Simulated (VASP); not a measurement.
Level of theory: modified Becke-Johnson potential (mBJ), VASP's PBE PAW potentials (set 64) (plane waves; VASP).

The input files of a VASP run:

### KPOINTS_OPT
```
k-points along high-symmetry lines
11
Line-mode
Reciprocal
  0.000000   0.000000   0.000000 ! GAMMA
  0.000000   0.500000   0.000000 ! X

  0.000000   0.500000   0.000000 ! X
  0.500000   0.500000   0.000000 ! M

  0.500000   0.500000   0.000000 ! M
  0.000000   0.000000   0.000000 ! GAMMA

  0.000000   0.000000   0.000000 ! GAMMA
  0.500000   0.500000   0.500000 ! R

  0.500000   0.500000   0.500000 ! R
  0.000000   0.500000   0.000000 ! X

  0.500000   0.500000   0.500000 ! R
  0.500000   0.500000   0.000000 ! M
```

### POSCAR
```
TlCl
1
    3.8948864110     0.0000000000     0.0000000000
    0.0000000000     3.8948864110     0.0000000000
    0.0000000000     0.0000000000     3.8948864110
Tl Cl
1 1
Direct
  0.0000000000   0.0000000000   0.0000000000
  0.5000000000   0.5000000000   0.5000000000
```

### INCAR
```
ALGO=Normal
EDIFF=1E-6
ENCUT=520
ISIF=0
ISMEAR=0
LASPH=T
LCHARG=F
LMAXMIX=4
LMIXTAU=T
LREAL=F
LWAVE=F
METAGGA=MBJ
NELM=200
PREC=Accurate
SIGMA=0.05
SYSTEM=TlCl
```

### KPOINTS
```
Automatic mesh
0
Gamma
  6 6 6
```

POTCAR, in this order: Tl_d Cl (PBE.64 set). Program: vasp_std. Read from the step before: WAVECAR.

Output

### OUTCAR
```
 ion  position               nearest neighbor table
   1  0.000  0.000  0.000-   2 3.37   2 3.37   2 3.37   2 3.37   2 3.37   2 3.37   2 3.37   2 3.37
  LATTYP: Found a simple cubic cell.
 ALAT       =     3.8948864110
 Subroutine PRICEL returns:
 Original cell was already a primitive cell.
 Subroutine GETGRP returns: Found 48 space group operations
The static configuration has the point symmetry O_h .
The dynamic configuration has the point symmetry O_h .
 Subroutine INISYM returns: Found 48 space group operations
 Subroutine IBZKPT returns following result:
 Found     20 irreducible k-points:

 Following reciprocal coordinates:
            Coordinates               Weight
  0.000000  0.000000  0.000000      1.000000
  0.166667  0.000000  0.000000      6.000000
  0.333333  0.000000  0.000000      6.000000
  0.500000  0.000000  0.000000      3.000000
  0.166667  0.166667  0.000000     12.000000
  0.333333  0.166667  0.000000     24.000000
  0.500000  0.166667  0.000000     12.000000
  0.333333  0.333333  0.000000     12.000000
  0.500000  0.333333  0.000000     12.000000
  0.500000  0.500000  0.000000      3.000000
...
```

**OSZICAR**
```
...
DAV: 116     0.115210568067E+04    0.65363E+01   -0.29153E+01   568   0.592E+01    0.118E+01
DAV: 117     0.115167145615E+04   -0.43422E+00   -0.10986E+01   568   0.312E+01    0.518E+01
DAV: 118     0.115134848143E+04   -0.32297E+00   -0.86565E+00   560   0.262E+01    0.222E+01
DAV: 119     0.114233942097E+04   -0.90091E+01   -0.52404E+01   566   0.799E+01    0.937E+01
DAV: 120     0.114144646103E+04   -0.89296E+00   -0.39574E+00   584   0.223E+01    0.612E+01
DAV: 121     0.115221982250E+04    0.10773E+02   -0.40680E+01   590   0.663E+01    0.116E+01
DAV: 122     0.113243913620E+04   -0.19781E+02   -0.12935E+02   560   0.133E+02    0.100E+02
DAV: 123     0.114642052905E+04    0.13981E+02   -0.39866E+01   568   0.821E+01    0.398E+01
DAV: 124     0.115157511468E+04    0.51546E+01   -0.19122E+01   676   0.444E+01    0.116E+01
DAV: 125     0.111176331170E+04   -0.39812E+02   -0.23787E+02   600   0.193E+02    0.714E+01
DAV: 126     0.115105414144E+04    0.39291E+02   -0.14505E+02   678   0.111E+02    0.272E+01
DAV: 127     0.115217195899E+04    0.11178E+01   -0.18873E+01   578   0.421E+01    0.664E+01
DAV: 128     0.114896904009E+04   -0.32029E+01   -0.38222E+01   602   0.603E+01    0.670E+01
DAV: 129     0.115213927748E+04    0.31702E+01   -0.12882E+01   560   0.319E+01    0.180E+01
DAV: 130     0.115184232446E+04   -0.29695E+00   -0.62746E+00   560   0.219E+01    0.647E+01
DAV: 131     0.114992411161E+04   -0.19182E+01   -0.30826E+01   560   0.558E+01    0.563E+01
DAV: 132     0.115148489964E+04    0.15608E+01   -0.67250E+00   560   0.232E+01    0.108E+01
DAV: 133     0.108688141795E+04   -0.64603E+02   -0.50154E+02   662   0.295E+02    0.117E+02
DAV: 134     0.115106129485E+04    0.64180E+02   -0.31269E+02   572   0.151E+02    0.318E+01
DAV: 135     0.114794775464E+04   -0.31135E+01   -0.23215E+01   584   0.490E+01    0.793E+01
DAV: 136     0.115216719252E+04    0.42194E+01   -0.13044E+01   622   0.458E+01    0.961E+00
DAV: 137     0.115253229379E+04    0.36510E+00   -0.16406E+01   568   0.390E+01    0.638E+01
DAV: 138     0.115259312932E+04    0.60836E-01   -0.30929E-01   778   0.707E+00    0.677E+01
DAV: 139     0.115272822012E+04    0.13509E+00   -0.40843E+00   560   0.464E+01    0.700E+01
DAV: 140     0.115226509511E+04   -0.46313E+00   -0.24810E+00   560   0.185E+01    0.720E+01
DAV: 141     0.777616206497E+03   -0.37465E+03   -0.37460E+03   738   0.122E+03    0.176E+02
DAV: 142     0.115411601048E+04    0.37650E+03   -0.91373E+02   596   0.253E+02    0.141E+01
DAV: 143     0.115296387761E+04   -0.11521E+01   -0.26979E+01   686   0.408E+01    0.159E+01
DAV: 144     0.115374251820E+04    0.77864E+00   -0.13940E+00   662   0.147E+01    0.869E+00
DAV: 145     0.115299152343E+04   -0.75099E+00   -0.40099E+00   674   0.231E+01    0.175E+01
DAV: 146     0.115458307356E+04    0.15916E+01   -0.38602E+00   566   0.244E+01    0.147E+01
DAV: 147     0.114541109200E+04   -0.91720E+01   -0.46331E+01   674   0.996E+01    0.110E+02
DAV: 148     0.115306896312E+04    0.76579E+01   -0.21836E+01   680   0.519E+01    0.917E+00
DAV: 149     0.114201653538E+04   -0.11052E+02   -0.43167E+01   578   0.700E+01    0.613E+01
DAV: 150     0.115197291570E+04    0.99564E+01   -0.29885E+01   572   0.482E+01    0.116E+01
DAV: 151     0.115247540785E+04    0.50249E+00   -0.53850E+00   662   0.209E+01    0.232E+01
DAV: 152     0.115206431863E+04   -0.41109E+00   -0.95483E-01   560   0.101E+01    0.126E+01
DAV: 153     0.115030976653E+04   -0.17546E+01   -0.70984E+00   560   0.255E+01    0.387E+01
DAV: 154     0.115019980553E+04   -0.10996E+00   -0.84577E-01   560   0.922E+00    0.371E+01
DAV: 155     0.106955145329E+04   -0.80648E+02   -0.51771E+02   688   0.294E+02    0.143E+02
DAV: 156     0.114867279610E+04    0.79121E+02   -0.32842E+02   584   0.163E+02    0.687E+01
DAV: 157     0.115223810691E+04    0.35653E+01   -0.19824E+01   560   0.334E+01    0.232E+01
DAV: 158     0.115155835397E+04   -0.67975E+00   -0.26406E+00   560   0.134E+01    0.171E+01
DAV: 159     0.115127320109E+04   -0.28515E+00   -0.54257E+00   602   0.143E+01    0.227E+01
DAV: 160     0.114096607533E+04   -0.10307E+02   -0.99572E+01   560   0.115E+02    0.139E+02
DAV: 161     0.115219182004E+04    0.11226E+02   -0.82780E+01   560   0.837E+01    0.526E+01
DAV: 162     0.115229000565E+04    0.98186E-01   -0.69310E+00   560   0.202E+01    0.272E+01
DAV: 163     0.115182951692E+04   -0.46049E+00   -0.12265E+00   596   0.103E+01    0.429E+01
DAV: 164     0.115165107788E+04   -0.17844E+00   -0.19234E-01   560   0.341E+00    0.419E+01
DAV: 165     0.115170426616E+04    0.53188E-01   -0.10788E+00   560   0.917E+00    0.215E+01
DAV: 166     0.115152645055E+04   -0.17782E+00   -0.66400E-01   572   0.822E+00    0.986E+00
DAV: 167     0.115139498273E+04   -0.13147E+00   -0.13855E-01   614   0.373E+00    0.112E+01
DAV: 168     0.115134173496E+04   -0.53248E-01   -0.50930E-02   566   0.242E+00    0.130E+01
DAV: 169     0.115124606925E+04   -0.95666E-01   -0.54028E-02   560   0.245E+00    0.164E+01
DAV: 170     0.115128425177E+04    0.38183E-01   -0.26516E-02   626   0.157E+00    0.131E+01
DAV: 171     0.115123569389E+04   -0.48558E-01   -0.15986E-02   560   0.820E-01    0.135E+01
DAV: 172     0.115074700231E+04   -0.48869E+00   -0.82732E-01   566   0.892E+00    0.312E+01
DAV: 173     0.115107972368E+04    0.33272E+00   -0.47601E-01   560   0.667E+00    0.158E+01
DAV: 174     0.115079690637E+04   -0.28282E+00   -0.36889E-01   560   0.575E+00    0.276E+01
DAV: 175     0.115095762258E+04    0.16072E+00   -0.14169E-01   560   0.362E+00    0.197E+01
DAV: 176     0.115075168917E+04   -0.20593E+00   -0.14650E-01   584   0.373E+00    0.277E+01
DAV: 177     0.114314462706E+04   -0.76071E+01   -0.36057E+01   560   0.675E+01    0.101E+02
DAV: 178     0.115102174558E+04    0.78771E+01   -0.34230E+01   560   0.569E+01    0.105E+01
DAV: 179     0.115181643998E+04    0.79469E+00   -0.55355E+00   560   0.186E+01    0.307E+01
DAV: 180     0.115150345179E+04   -0.31299E+00   -0.96335E-01   560   0.940E+00    0.418E+01
DAV: 181     0.115149180922E+04   -0.11643E-01   -0.12458E+00   584   0.106E+01    0.171E+01
DAV: 182     0.115154019389E+04    0.48385E-01   -0.56252E-02   596   0.230E+00    0.199E+01
DAV: 183     0.115151896904E+04   -0.21225E-01   -0.41970E-02   560   0.216E+00    0.235E+01
DAV: 184     0.115147531601E+04   -0.43653E-01   -0.13010E-03   590   0.426E-01    0.230E+01
DAV: 185     0.115143660808E+04   -0.38708E-01   -0.62986E-03   560   0.854E-01    0.245E+01
DAV: 186     0.115141937918E+04   -0.17229E-01   -0.44328E-03   560   0.655E-01    0.258E+01
DAV: 187     0.115141494816E+04   -0.44310E-02   -0.32566E-01   560   0.539E+00    0.398E+01
DAV: 188     0.115137922866E+04   -0.35719E-01   -0.55831E-02   560   0.235E+00    0.453E+01
DAV: 189    -0.173003265447E+05   -0.18452E+05   -0.17709E+05   762   0.342E+04    0.558E+03
DAV: 190     0.121128863011E+04    0.18512E+05   -0.50038E+03   810   0.759E+02    0.288E+02
DAV: 191     0.128463166660E+04    0.73343E+02   -0.18631E+03   602   0.393E+02    0.391E+02
DAV: 192     0.102132556513E+04   -0.26331E+03   -0.20120E+03   668   0.303E+02    0.283E+03
DAV: 193     0.129636853799E+04    0.27504E+03   -0.53097E+02   886   0.175E+02    0.379E+03
DAV: 194     0.133057852273E+04    0.34210E+02   -0.61636E+02   662   0.539E+02    0.517E+03
DAV: 195     0.133405648167E+04    0.34780E+01   -0.35247E+02   662   0.243E+02    0.775E+03
DAV: 196    -0.416818407563E+03   -0.17509E+04   -0.18009E+04   942   0.289E+02    0.230E+03
DAV: 197     0.112972163861E+04    0.15465E+04   -0.22411E+03   728   0.432E+02    0.876E+01
DAV: 198     0.113813062377E+04    0.84090E+01   -0.57032E+02   620   0.212E+02    0.112E+02
DAV: 199     0.114179708438E+04    0.36665E+01   -0.23727E+02   560   0.166E+02    0.648E+01
DAV: 200     0.117141297122E+04    0.29616E+02   -0.10132E+03   576   0.886E+02
   1 F= 0.11714130E+04 E0= 0.11714142E+04  d E =-.245043E-02
       N       E                     dE             ncg
       N       E                     dE             ncg
       N       E                     dE             ncg
       N       E                     dE             ncg
```

File OUTCAR:
```
------------------------ aborting loop EDIFF was not reached (unconverged)  ----------------------------
  volume of cell :       59.09
      direct lattice vectors                 reciprocal lattice vectors
     3.894886411  0.000000000  0.000000000     0.256746897  0.000000000  0.000000000
     0.000000000  3.894886411  0.000000000     0.000000000  0.256746897  0.000000000
     0.000000000  0.000000000  3.894886411     0.000000000  0.000000000  0.256746897
  FREE ENERGIE OF THE ION-ELECTRON SYSTEM (eV)
  ---------------------------------------------------
  free  energy   TOTEN  =      1171.4129712182 eV

  energy  without entropy=     1171.4154216505  energy(sigma->0) =     1171.41419643

     CMBJ =    1.0000

     CMBJA=   -0.0120

     CMBJB=    1.0230

     CMBJE=    0.5000

    CMBJ =    2.0000
```
(Selected blocks of OUTCAR.)

**stdout**
```
...
DAV: 190     0.121128863011E+04    0.18512E+05   -0.50038E+03   810   0.759E+02    0.288E+02
DAV: 191     0.128463166660E+04    0.73343E+02   -0.18631E+03   602   0.393E+02    0.391E+02
DAV: 192     0.102132556513E+04   -0.26331E+03   -0.20120E+03   668   0.303E+02    0.283E+03
DAV: 193     0.129636853799E+04    0.27504E+03   -0.53097E+02   886   0.175E+02    0.379E+03
DAV: 194     0.133057852273E+04    0.34210E+02   -0.61636E+02   662   0.539E+02    0.517E+03
DAV: 195     0.133405648167E+04    0.34780E+01   -0.35247E+02   662   0.243E+02    0.775E+03
DAV: 196    -0.416818407563E+03   -0.17509E+04   -0.18009E+04   942   0.289E+02    0.230E+03
DAV: 197     0.112972163861E+04    0.15465E+04   -0.22411E+03   728   0.432E+02    0.876E+01
DAV: 198     0.113813062377E+04    0.84090E+01   -0.57032E+02   620   0.212E+02    0.112E+02
DAV: 199     0.114179708438E+04    0.36665E+01   -0.23727E+02   560   0.166E+02    0.648E+01
DAV: 200     0.117141297122E+04    0.29616E+02   -0.10132E+03   576   0.886E+02

 -----------------------------------------------------------------------------
|                                                                             |
|           W    W    AA    RRRRR   N    N  II  N    N   GGGG   !!!           |
|           W    W   A  A   R    R  NN   N  II  NN   N  G    G  !!!           |
|           W    W  A    A  R    R  N N  N  II  N N  N  G       !!!           |
|           W WW W  AAAAAA  RRRRR   N  N N  II  N  N N  G  GGG   !            |
|           WW  WW  A    A  R   R   N   NN  II  N   NN  G    G                |
|           W    W  A    A  R    R  N    N  II  N    N   GGGG   !!!           |
|                                                                             |
|     The electronic self-consistency was not achieved in the given           |
|     number of steps (NELM). The forces and other quantities evaluated       |
|     might not be reliable so examine the results carefully. If you find     |
|     spurious results, we suggest increasing NELM, if you were close to      |
|     convergence or switching to a different ALGO or adjusting the           |
|     density mixing parameters otherwise.                                    |
|                                                                             |
 -----------------------------------------------------------------------------

   1 F= 0.11714130E+04 E0= 0.11714142E+04  d E =-.245043E-02
 Start KPOINTS_OPT (optional k-point list driver)
k-point batch [1-20\66]
       N       E                     dE             ncg
k-point batch [21-40\66]
       N       E                     dE             ncg
k-point batch [41-60\66]
       N       E                     dE             ncg
k-point batch [61-66\66]
       N       E                     dE             ncg
```

Convergence was not reached.

mBJ is a potential without an energy functional, so its total energies mean nothing even in a converged run. Here the levels and the gap can't be used either, since the density never settled.

The compound is TlCl in the CsCl type structure. It was relaxed first. The cell's shape comes from a PBE relaxation.
